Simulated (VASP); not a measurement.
Calculation: PBE GGA, VASP's PBE PAW potentials (set 64) (plane waves; VASP).

VASP input:

POSCAR:
```
Be2C
1
    0.0000000000     2.1700000000     2.1700000000
    2.1700000000     0.0000000000     2.1700000000
    2.1700000000     2.1700000000     0.0000000000
Be C
2 1
Direct
  0.2500000000   0.2500000000   0.2500000000
  0.7500000000   0.7500000000   0.7500000000
  0.0000000000   0.0000000000   0.0000000000
```

KPOINTS:
```
Automatic mesh
0
Gamma
 7 7 7
0 0 0
```

### KPOINTS_OPT
```
k-points along high-symmetry lines
10
Line-mode
Reciprocal
  0.000000   0.000000   0.000000 ! GAMMA
  0.500000   0.000000   0.500000 ! X

  0.500000   0.000000   0.500000 ! X
  0.625000   0.250000   0.625000 ! U

  0.375000   0.375000   0.750000 ! K
  0.000000   0.000000   0.000000 ! GAMMA

  0.000000   0.000000   0.000000 ! GAMMA
  0.500000   0.500000   0.500000 ! L

  0.500000   0.500000   0.500000 ! L
  0.500000   0.250000   0.750000 ! W

  0.500000   0.250000   0.750000 ! W
  0.500000   0.000000   0.500000 ! X
```

INCAR:
```
# general
SYSTEM=Be2C
PREC  =Accurate
ENCUT =400   # plane-wave cut-off (eV)
LREAL =.False.
LASPH =.True.   # aspherical one-centre terms

# electronic loop
EDIFF =1E-6
NELM  =100   # most electronic steps
ALGO  =Normal   # blocked Davidson

# smearing
ISMEAR=-1
SIGMA =0.05   # width (eV)

# functional
GGA   =PE

# ions
ISIF  =2   # forces and stress, cell fixed

# output
LWAVE =.False.
LCHARG=.False.
```

POTCAR, in this order: Be C (PBE.64 set). Program: vasp_std.

At this cut-off the stress carries a Pulay error, which pulls relaxed volumes low.

Q: What does the run give for the energy per atom (σ→0), pressure, band gap (over mesh and band path)?

A: 
| Property | Value |
|---|---|
| energy per atom (σ→0) | -5.819 eV/atom |
| band gap (over mesh and band path) | 1.15 eV |
| pressure | -2.46 GPa |

File OSZICAR:
```
...
DAV:   9    -0.174555521967E+02   -0.33270E-04   -0.53546E-05   536   0.684E-02    0.115E-01
DAV:  10    -0.174555942626E+02   -0.42066E-04   -0.14665E-04   344   0.103E-01    0.125E-02
DAV:  11    -0.174555899837E+02    0.42788E-05   -0.37399E-05   352   0.344E-02    0.248E-03
DAV:  12    -0.174555899837E+02    0.11880E-10   -0.95093E-07   232   0.994E-03
   1 F= -.17455590E+02 E0= -.17455590E+02  d E =-.360454E-07
       N       E                     dE             ncg
       N       E                     dE             ncg
       N       E                     dE             ncg
```

The structure is a typed Be2C crystal (Fm-3m). The cell was not relaxed at this level.
